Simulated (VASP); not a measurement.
Computed with PBE GGA, VASP's PBE PAW potentials (set 64) (plane waves; VASP 6.6.1).

The input files of a VASP run:

**INCAR**
```
! general
SYSTEM =Os
PREC   =Accurate
ENCUT  =480
LREAL  =.FALSE.
LASPH  =.TRUE.   ! aspherical one-centre terms

! electronic loop
EDIFF  =1E-7   ! SCF stop (eV)
NELM   =100   ! most electronic steps
ALGO   =Normal   ! blocked Davidson
LMAXMIX=6   ! l cut-off of mixed one-centre charges

! smearing
ISMEAR =1   ! Methfessel-Paxton
SIGMA  =0.1   ! width (eV)

! functional
GGA    =PE

! ions
ISIF   =2

! output
LWAVE  =.FALSE.
LCHARG =.FALSE.
```

KPOINTS:
```
Automatic mesh
0
Gamma
14 14 8
0 0 0
```

File POSCAR:
```
Os
1.0
  1.3775670400  -2.3860157420   0.0000000000
  1.3775670400   2.3860157420   0.0000000000
  0.0000000000   0.0000000000   4.3411551170
Os
2
Cart
  1.4525670401   0.7953401713   1.0852887792
  1.3775670400  -0.7953401713   3.2558663377
```

POTCAR, in this order: Os (PBE.64 set). Program: vasp_std.

Output

OSZICAR:
```
       N       E                     dE             d eps       ncg     rms          rms(c)
DAV:   1     0.959982266624E+02    0.95998E+02   -0.73145E+03 12000   0.120E+03
DAV:   2    -0.172043187141E+02   -0.11320E+03   -0.10226E+03 12864   0.384E+02
DAV:   3    -0.237496592152E+02   -0.65453E+01   -0.60578E+01 14624   0.753E+01
DAV:   4    -0.239031158236E+02   -0.15346E+00   -0.15218E+00 12836   0.118E+01
DAV:   5    -0.239049228322E+02   -0.18070E-02   -0.18062E-02 14108   0.105E+00    0.224E+01
DAV:   6    -0.227986378019E+02    0.11063E+01   -0.12406E+00 12888   0.102E+01    0.101E+01
DAV:   7    -0.224782355201E+02    0.32040E+00   -0.84947E-01 13908   0.832E+00    0.447E-01
DAV:   8    -0.224724671570E+02    0.57684E-02   -0.74694E-03 12276   0.710E-01    0.272E-01
DAV:   9    -0.224702774688E+02    0.21897E-02   -0.14360E-03 13152   0.450E-01    0.548E-02
DAV:  10    -0.224703143717E+02   -0.36903E-04   -0.60896E-05 13264   0.786E-02    0.100E-02
DAV:  11    -0.224702856292E+02    0.28743E-04   -0.60910E-06 12536   0.288E-02    0.863E-04
DAV:  12    -0.224702848632E+02    0.76607E-06   -0.13907E-07 10036   0.425E-03    0.884E-04
DAV:  13    -0.224702847128E+02    0.15040E-06   -0.10975E-08  6416   0.106E-03    0.225E-04
DAV:  14    -0.224702846721E+02    0.40621E-07   -0.33410E-09  6172   0.750E-04
   1 F= -.22470285E+02 E0= -.22470227E+02  d E =-.171897E-03
```

### OUTCAR
```
------------------------ aborting loop because EDIFF is reached ----------------------------------------
  FORCE on cell =-STRESS in cart. coord.  units (eV):
  Direction    XX          YY          ZZ          XY          YZ          ZX
  --------------------------------------------------------------------------------------
  Total        0.0627575      0.0519548      0.1235413      0.2725241      0.0000000      0.0000000
  in kB        3.5233438      2.9168541      6.9358776     15.3000954      0.0000000      0.0000000
  external PRESSURE =       4.4586918 kB  Pullay stress =       0.0000000 kB
  volume of cell :       28.54
      direct lattice vectors                 reciprocal lattice vectors
     1.377567040 -2.386015742  0.000000000     0.362958742 -0.209554359  0.000000000
     1.377567040  2.386015742  0.000000000     0.362958742  0.209554359  0.000000000
     0.000000000  0.000000000  4.341155117     0.000000000  0.000000000  0.230353437
 POSITION                                       TOTAL-FORCE (eV/Angst)
 -----------------------------------------------------------------------------------
      1.45257      0.79534      1.08529        -0.601843      0.014680     -0.000000
      1.37757     -0.79534      3.25587         0.601843     -0.014680      0.000000
 -----------------------------------------------------------------------------------
    total drift:                               -0.000000      0.000000     -0.000000
  FREE ENERGIE OF THE ION-ELECTRON SYSTEM (eV)
  ---------------------------------------------------
  free  energy   TOTEN  =       -22.4702846721 eV

  energy  without entropy=      -22.4701127751  energy(sigma->0) =      -22.47022737
```
(Selected blocks of OUTCAR.)

The compound is Os in the hcp structure. This cell was strained or had an atom moved on purpose.
